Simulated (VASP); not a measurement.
An input for the unnamed code (written as the equivalent of a VASP run, and not itself run):

Unnamed-code input:
```yaml
crystal:
  lattice:
    - [1.8000000, -3.1176910, 0.0000000]
    - [1.8000000, 3.1176910, 0.0000000]
    - [0.0000000, 0.0000000, 5.6900000]
  atoms:
    - { symbol: Tb, position: [0.3319560, 0.6587070, 0.2502670], spin: 6 }
    - { symbol: Tb, position: [0.6680440, 0.3412930, 0.7497330], spin: 6 }
kpoints:
  mp_grid: { grid: [8, 8, 4] }
hamiltonian:
  xc: pbe
  pseudopotentials: { kind: paw }
magnetization: { spin_polarized: true }
scf:
  occupations: { method: fermi_dirac, width: 0.1 }
  max_iter: 100
output: { forces: true, stress: true, eigenvalues: true }
```

Problem. Write the VASP files for the same calculation (PBE).

Solution. One answer among several that fit: 
INCAR:
```
# general
SYSTEM =Tb
PREC   =Accurate
ENCUT  =300
LREAL  =.FALSE.
LASPH  =.TRUE.

# electronic loop
EDIFF  =1E-6
NELM   =100
ALGO   =Normal
LMAXMIX=6

# smearing
ISMEAR =-1
SIGMA  =0.1

# functional
GGA    =PE

# spin
ISPIN  =2
MAGMOM =2*6.0

# ions
ISIF   =2

# output
LWAVE  =.FALSE.
LCHARG =.FALSE.
LORBIT =11
```

### POSCAR
```
Tb
5.690
  0.3163444640  -0.5479246046   0.0000000000
  0.3163444640   0.5479246046   0.0000000000
  0.0000000000   0.0000000000   1.0000000000
Tb
2
Direct
  0.3319560000   0.6587070000   0.2502670000
  0.6680440000   0.3412930000   0.7497330000
```

KPOINTS:
```
Automatic mesh
0
G
  8 8 4
```

POTCAR, in this order: Tb (PBE.64 set). Program: vasp_std.

What does not carry over: each code has its own PAW files, so the cut-off isn't converted (ENCUT is set for VASP's; basis.ecutwfc is left out, and the unnamed code then takes the one that its files recommend); the unnamed code stops its SCF on the density residual and VASP on the energy change (EDIFF).

The structure is a typed Tb crystal (P6_3/mmc). The cell was not relaxed at this level, atoms are displaced from their ideal sites.
